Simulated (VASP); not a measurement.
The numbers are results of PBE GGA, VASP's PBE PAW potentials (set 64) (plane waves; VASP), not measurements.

Input for VASP

### KPOINTS
```
Automatic mesh
0
Gamma
3 3 1
0 0 0
```

INCAR:
```
# general
SYSTEM  = B in layer 3 of a Ge(100) film
PREC    = Normal
ENCUT   = 450
LREAL   = Auto
LASPH   = .TRUE.
SYMPREC = 1E-4

# electronic loop
EDIFF   = 1E-6
NELM    = 100
NELMIN  = 4
ALGO    = Normal
LMAXMIX = 4

# smearing
ISMEAR  = 0
SIGMA   = 0.05

# functional
GGA     = PE

# spin
ISPIN   = 2
MAGMOM  = 60*0.0167
NUPDOWN = 1

# output
LWAVE   = .FALSE.
LCHARG  = .FALSE.
LORBIT  = 11
LVHAR   = .TRUE.

# other
LDIPOL  = .TRUE.
IDIPOL  = 3
DIPOL   = 0.5 0.5 0.5
```

POSCAR:
```
B in layer 3 of a Ge(100) film
1
    8.1458700000     0.0000000000     0.0000000000
    0.0000000000     8.1458700000     0.0000000000
    0.0000000000     0.0000000000    31.3220000000
Ge B H
43 1 16
Direct
  0.0000416012   0.0000686102   0.2706282909
  0.2506002878   0.9998758820   0.3153840101
  0.2501124645   0.2508728361   0.3611800797
  0.9999891830   0.2496950738   0.4075629416
  0.9999631543   0.9999330321   0.4540378386
  0.2506477016   0.9999488016   0.5006454599
  0.2418149898   0.2455532882   0.5490571493
  0.9998419606   0.2204985083   0.5998387436
  0.2191678930   0.0001929280   0.6787365615
  0.2423018543   0.2434135911   0.7270594603
  0.9999712784   0.4999440668   0.2703179831
  0.2497617522   0.4998910175   0.3149599035
  0.2501755807   0.7489387488   0.3611784294
  0.9999801102   0.7502251177   0.4075421205
  0.0000265885   0.5000109236   0.4541381836
  0.2449488208   0.5000816748   0.5031920973
  0.2420852367   0.7545075775   0.5490393577
  0.0000959371   0.7799233445   0.5997951388
  0.0002104784   0.5000982166   0.6377916687
  0.2477311463   0.4999269941   0.6846501867
  0.2424601224   0.7568109665   0.7270154652
  0.5000188748   0.9999521250   0.2705164921
  0.7495120241   0.9998697664   0.3153492731
  0.7499113917   0.2507853585   0.3611607598
  0.5000645593   0.2531071786   0.4080973131
  0.5001457919   0.9998230764   0.4536625814
  0.7495884812   0.0000540276   0.5007658300
  0.7579469953   0.2456474194   0.5490164571
  0.5001001278   0.2471266363   0.5928097754
  0.5006048021   0.0003719410   0.6403666806
  0.7815934726   0.0000329118   0.6788445973
  0.7578078196   0.2435505629   0.7270017679
  0.4999898607   0.4999454912   0.2703280831
  0.7502251470   0.4998934009   0.3149637629
  0.7498801374   0.7490254786   0.3611616163
  0.5001453793   0.7469707070   0.4081357510
  0.5001991334   0.4999714710   0.4569575119
  0.7552867388   0.5002114364   0.5032171650
  0.7579526323   0.7545210596   0.5490655599
  0.5001148999   0.7532608480   0.5929027469
  0.5000503433   0.5001888037   0.6386714918
  0.7526623194   0.5000695852   0.6846318585
  0.7575302122   0.7567286773   0.7270255987
  0.0002421495   0.0002665857   0.6392522064
  0.0000007630   0.1508682653   0.2403856662
  0.0000012337   0.8490751496   0.2403696189
  0.3982842344   0.2365035262   0.7558110097
  0.0991546183   0.2522357314   0.7596605325
  0.9999777385   0.6511878436   0.2401702634
  0.9999787211   0.3487583965   0.2401573987
  0.3984205346   0.7637753400   0.7557914457
  0.0990229438   0.7479515848   0.7596671892
  0.4999714424   0.1511242649   0.2402628589
  0.4999717587   0.8488384613   0.2402503174
  0.9008741268   0.2523385304   0.7597041891
  0.6018792098   0.2361679105   0.7556884244
  0.4999757969   0.6513425845   0.2401552545
  0.4999742829   0.3486138442   0.2401411513
  0.9009697374   0.7478150900   0.7597188451
  0.6017244227   0.7640727279   0.7556868845
```

POTCAR, in this order: Ge B H (PBE.64 set). Program: vasp_std. Read from the step before: WAVECAR.

Output of the run:

**OUTCAR**
```
 ion  position               nearest neighbor table
   1  0.000  0.000  0.271-  45 1.55  46 1.55  23 2.48   2 2.48
   2  0.251  1.000  0.315-  22 2.47   1 2.48  13 2.50   3 2.50
   3  0.250  0.251  0.361-  12 2.49   2 2.50   4 2.50  25 2.51
   4  1.000  0.250  0.408-   5 2.50   3 2.50  24 2.50  15 2.51
   5  1.000  1.000  0.454-   4 2.50  14 2.50   6 2.51  27 2.51
   6  0.251  1.000  0.501-  26 2.51  17 2.51   5 2.51   7 2.51
   7  0.242  0.246  0.549-  29 2.51   6 2.51  16 2.52   8 2.54
   8  1.000  0.220  0.600-  44 2.18   7 2.54  28 2.54  19 2.57
   9  0.219  0.000  0.679-  44 2.17  10 2.50  21 2.50  30 2.59
  10  0.242  0.243  0.727-  48 1.55  47 1.56  20 2.48   9 2.50
  11  1.000  0.500  0.270-  50 1.55  49 1.55  34 2.47  12 2.47
  12  0.250  0.500  0.315-  11 2.47  33 2.47   3 2.49  13 2.49
  13  0.250  0.749  0.361-  12 2.49   2 2.50  14 2.50  36 2.51
  14  1.000  0.750  0.408-   5 2.50  35 2.50  13 2.50  15 2.51
  15  0.000  0.500  0.454-  14 2.51   4 2.51  38 2.52  16 2.52
  16  0.245  0.500  0.503-  15 2.52  17 2.52   7 2.52  37 2.53
  17  0.242  0.755  0.549-   6 2.51  40 2.51  16 2.52  18 2.54
  18  0.000  0.780  0.600-  44 2.18  17 2.54  39 2.54  19 2.57
  19  0.000  0.500  0.638-  42 2.49  20 2.49   8 2.57  18 2.57
  20  0.248  0.500  0.685-  10 2.48  21 2.48  19 2.49  41 2.51
  21  0.242  0.757  0.727-  52 1.55  51 1.56  20 2.48   9 2.50
  22  0.500  1.000  0.271-  54 1.55  53 1.55  23 2.47   2 2.47
  23  0.750  1.000  0.315-  22 2.47   1 2.48  35 2.50  24 2.50
  24  0.750  0.251  0.361-  34 2.49  23 2.50   4 2.50  25 2.51
  25  0.500  0.253  0.408-  26 2.51  24 2.51   3 2.51  37 2.53
  26  0.500  1.000  0.454-  36 2.51  25 2.51   6 2.51  27 2.51
  27  0.750  0.000  0.501-  28 2.51  39 2.51   5 2.51  26 2.51
  28  0.758  0.246  0.549-  27 2.51  29 2.51  38 2.52   8 2.54
  29  0.500  0.247  0.593-  30 2.50  28 2.51   7 2.51  41 2.51
  30  0.501  0.000  0.640-  29 2.50  40 2.50  31 2.59   9 2.59
  31  0.782  0.000  0.679-  44 2.17  43 2.50  32 2.50  30 2.59
  32  0.758  0.244  0.727-  55 1.55  56 1.56  42 2.48  31 2.50
  33  0.500  0.500  0.270-  58 1.55  57 1.55  12 2.47  34 2.47
  34  0.750  0.500  0.315-  11 2.47  33 2.47  24 2.49  35 2.49
  35  0.750  0.749  0.361-  34 2.49  23 2.50  14 2.50  36 2.51
  36  0.500  0.747  0.408-  26 2.51  35 2.51  13 2.51  37 2.53
  37  0.500  0.500  0.457-  25 2.53  36 2.53  38 2.53  16 2.53
  38  0.755  0.500  0.503-  15 2.52  39 2.52  28 2.52  37 2.53
  39  0.758  0.755  0.549-  27 2.51  40 2.51  38 2.52  18 2.54
...
```

### OSZICAR
```
       N       E                     dE             d eps       ncg     rms          rms(c)
DAV:   1    -0.247329187378E+03   -0.24733E+03   -0.14475E-04  2851   0.324E-02    0.925E-03
DAV:   2    -0.247329186418E+03    0.95943E-06   -0.18985E-04  3160   0.502E-02    0.991E-03
DAV:   3    -0.247329170435E+03    0.15984E-04   -0.68468E-05  3128   0.305E-02    0.360E-03
DAV:   4    -0.247329168728E+03    0.17070E-05   -0.19941E-05  2834   0.833E-03    0.230E-03
DAV:   5    -0.247329168972E+03   -0.24454E-06   -0.23788E-06  2296   0.359E-03
   1 F= -.24732917E+03 E0= -.24732421E+03  d E =-.992690E-02  mag=     1.0000
```

OUTCAR:
```
------------------------ aborting loop because EDIFF is reached ----------------------------------------
  FORCE on cell =-STRESS in cart. coord.  units (eV):
  Direction    XX          YY          ZZ          XY          YZ          ZX
  --------------------------------------------------------------------------------------
  Total        0.5019414      1.2455120     -6.1042469      0.0317586     -0.0647796     -0.1324603
  in kB        0.3869360      0.9601389     -4.7056350      0.0244820     -0.0499372     -0.1021108
  external PRESSURE =      -1.1195200 kB  Pullay stress =       0.0000000 kB
  volume of cell :     2078.38
      direct lattice vectors                 reciprocal lattice vectors
     8.145870000  0.000000000  0.000000000     0.122761596  0.000000000  0.000000000
     0.000000000  8.145870000  0.000000000     0.000000000  0.122761596  0.000000000
     0.000000000  0.000000000 31.322000000     0.000000000  0.000000000  0.031926441
 POSITION                                       TOTAL-FORCE (eV/Angst)
 -----------------------------------------------------------------------------------
      0.00034      0.00056      8.47662         0.003235     -0.032300     -0.034769
      2.04136      8.14486      9.87846         0.015673      0.002970      0.071772
      2.03738      2.04358     11.31288         0.028797      0.016055      0.068393
      8.14578      2.03398     12.76569        -0.000412      0.013275      0.002134
      8.14557      8.14532     14.22137         0.001668     -0.003149      0.000425
      2.04174      8.14545     15.68122         0.008096      0.003553      0.064102
      1.96979      2.00025     17.19757         0.054654      0.004751     -0.033014
      8.14458      1.79615     18.78815         0.005712      0.096489     -0.099227
      1.78531      0.00157     21.25939         0.025483      0.008394      0.011586
      1.97376      1.98282     22.77296         0.138805     -0.022582      0.054978
      8.14564      4.07248      8.46690         0.000173     -0.000341     -0.085411
      2.03453      4.07205      9.86517         0.007021      0.000196      0.044558
      2.03790      6.10076     11.31283         0.031829     -0.024315      0.071577
      8.14571      6.11124     12.76503         0.002723     -0.020471      0.004513
      0.00022      4.07302     14.22452         0.005361      0.001890      0.033618
      1.99532      4.07360     15.76098        -0.009482     -0.002675     -0.014451
      1.97199      6.14612     17.19701         0.042888      0.002360     -0.028357
      0.00078      6.35315     18.78678        -0.002235     -0.102987     -0.086213
      0.00171      4.07374     19.97691        -0.010706      0.002129      0.012995
      2.01799      4.07234     21.44461        -0.041845      0.025211     -0.032255
      1.97505      6.16488     22.77158         0.112161      0.014043      0.080339
      4.07309      8.14548      8.47312         0.000877     -0.000779     -0.104420
      6.10543      8.14481      9.87737        -0.014123      0.003367      0.069574
      6.10868      2.04286     11.31228        -0.024683      0.016745      0.064646
      4.07346      2.06178     12.78242        -0.000030     -0.018157      0.058863
      4.07412      8.14443     14.20962        -0.000879      0.039969      0.006953
      6.10605      0.00044     15.68499        -0.018106     -0.001066      0.036645
      6.17414      2.00101     17.19629        -0.030485      0.010638     -0.026730
      4.07375      2.01306     18.56799        -0.007592      0.012509     -0.001515
      4.07786      0.00303     20.05757        -0.012481     -0.006457      0.069945
      6.36676      0.00027     21.26277        -0.031430      0.009559     -0.000985
      6.17300      1.98393     22.77115        -0.091367     -0.024999      0.060239
      4.07285      4.07249      8.46722         0.001033     -0.001420     -0.085516
      6.11124      4.07207      9.86529        -0.007081      0.000051      0.045944
      6.10843      6.10146     11.31230        -0.023914     -0.025774      0.064095
      4.07412      6.08473     12.78363        -0.002634     -0.006065      0.046718
      4.07456      4.07270     14.31282        -0.039327      0.012000     -0.005461
      6.15247      4.07466     15.76177         0.013184     -0.006114     -0.016718
      6.17418      6.14623     17.19783        -0.031891     -0.003223     -0.020992
      4.07387      6.13596     18.57090        -0.005758      0.000736     -0.019041
      4.07335      4.07447     20.00447         0.007100     -0.022549     -0.019628
      6.13109      4.07350     21.44404         0.024055      0.004075     -0.036495
      6.17074      6.16421     22.77190        -0.054546      0.009931      0.078162
      0.00197      0.00217     20.02266        -0.001772     -0.009420     -0.099948
      0.00001      1.22895      7.52936         0.001247     -0.002883      0.005377
      0.00001      6.91646      7.52886         0.001390      0.021196      0.017966
      3.24437      1.92653     23.67351        -0.015176     -0.073200     -0.101462
      0.80770      2.05468     23.79409         0.021097      0.010654      0.018035
      8.14569      5.30449      7.52261         0.001033     -0.025052      0.001541
      8.14570      2.84094      7.52221         0.000983      0.025333      0.000318
      3.24548      6.22161     23.67290        -0.020828      0.073171     -0.103382
      0.80663      6.09272     23.79430         0.050970     -0.007565     -0.007508
      4.07270      1.23104      7.52551         0.001106     -0.038463      0.025004
      4.07270      6.91453      7.52512         0.000958      0.037071      0.023357
      7.33840      2.05552     23.79545        -0.037258      0.011156      0.003868
      4.90283      1.92379     23.66967        -0.000829     -0.071324     -0.091094
      4.07274      5.30575      7.52214         0.000815     -0.043675      0.016381
      4.07273      2.83976      7.52170         0.000863      0.042101      0.014476
      7.33918      6.09160     23.79591        -0.060576     -0.007693     -0.014535
      4.90157      6.22404     23.66962        -0.013545      0.073120     -0.079975
 -----------------------------------------------------------------------------------
    total drift:                               -0.050122     -0.012222     -0.685393
  FREE ENERGIE OF THE ION-ELECTRON SYSTEM (eV)
  ---------------------------------------------------
  free  energy   TOTEN  =      -247.3291689722 eV

  energy  without entropy=     -247.3192420712  energy(sigma->0) =     -247.32420552

 total charge

# of ion       s       p       d       tot
------------------------------------------
    1        1.103   1.365   0.081   2.549
    2        1.122   1.236   0.053   2.411
    3        1.130   1.205   0.054   2.389
    4        1.133   1.200   0.053   2.386
    5        1.136   1.194   0.053   2.383
    6        1.138   1.189   0.052   2.379
    7        1.140   1.177   0.050   2.368
    8        1.134   1.158   0.057   2.349
    9        1.118   1.199   0.057   2.375
   10        1.103   1.356   0.079   2.538
   11        1.103   1.369   0.081   2.553
   12        1.121   1.241   0.054   2.416
   13        1.130   1.205   0.054   2.389
   14        1.133   1.200   0.053   2.387
   15        1.136   1.189   0.052   2.377
   16        1.139   1.172   0.050   2.361
   17        1.140   1.178   0.050   2.368
   18        1.134   1.157   0.057   2.348
   19        1.134   1.178   0.049   2.361
   20        1.124   1.230   0.053   2.407
   21        1.103   1.354   0.079   2.536
   22        1.103   1.367   0.081   2.550
   23        1.122   1.236   0.053   2.412
   24        1.130   1.205   0.054   2.389
...
```
(Selected blocks of OUTCAR.)

### OUTCAR
```
 val. band max:       -0.5865107368   @ k =   0.0000   0.0000   0.0000

 cond. band min:      -0.9866526298   @ k =   0.0000   0.3333   0.0000


 Fermi energy:        -0.3920481123

 spin component 1

 k-point     1 :       0.0000    0.0000    0.0000
  band No.  band energies     occupation
      1     -12.6014      1.00000
      2     -12.2767      1.00000
      3     -11.8297      1.00000
      4     -11.2081      1.00000
      5     -11.1340      1.00000
      6     -10.9866      1.00000
      7     -10.9396      1.00000
      8     -10.8984      1.00000
      9     -10.8369      1.00000
     10     -10.8052      1.00000
     11     -10.7088      1.00000
     12     -10.6949      1.00000
     13     -10.6061      1.00000
     14     -10.5200      1.00000
     15     -10.3870      1.00000
     16     -10.3365      1.00000
     17      -9.9381      1.00000
     18      -9.5018      1.00000
     19      -9.4516      1.00000
     20      -9.1405      1.00000
     21      -9.1146      1.00000
     22      -9.1101      1.00000
     23      -9.0656      1.00000
     24      -9.0238      1.00000
     25      -8.9758      1.00000
     26      -8.8993      1.00000
     27      -8.8543      1.00000
     28      -8.7528      1.00000
     29      -8.6429      1.00000
     30      -8.3899      1.00000
     31      -7.7297      1.00000
     32      -7.6102      1.00000
     33      -7.5985      1.00000
     34      -7.4908      1.00000
     35      -7.3312      1.00000
     36      -7.3302      1.00000
     37      -7.2179      1.00000
     38      -7.1612      1.00000
     39      -7.0090      1.00000
     40      -6.9392      1.00000
     41      -6.5910      1.00000
     42      -6.2595      1.00000
     43      -6.1231      1.00000
     44      -5.8715      1.00000
     45      -5.7256      1.00000
     46      -5.6636      1.00000
     47      -4.9133      1.00000
     48      -4.5668      1.00000
     49      -4.3902      1.00000
...
```

This is a single-point run: the electronic loop converged, while the atoms and the cell were held fixed, with forces of up to 0.15 eV/Å left. NUPDOWN = 1 holds the total moment at 1 μB, so the moment is imposed and doesn't show that the film is magnetic. The printed band edges overlap and give no gap.

The cell is a thin slab with vacuum, built from Ge (diamond).
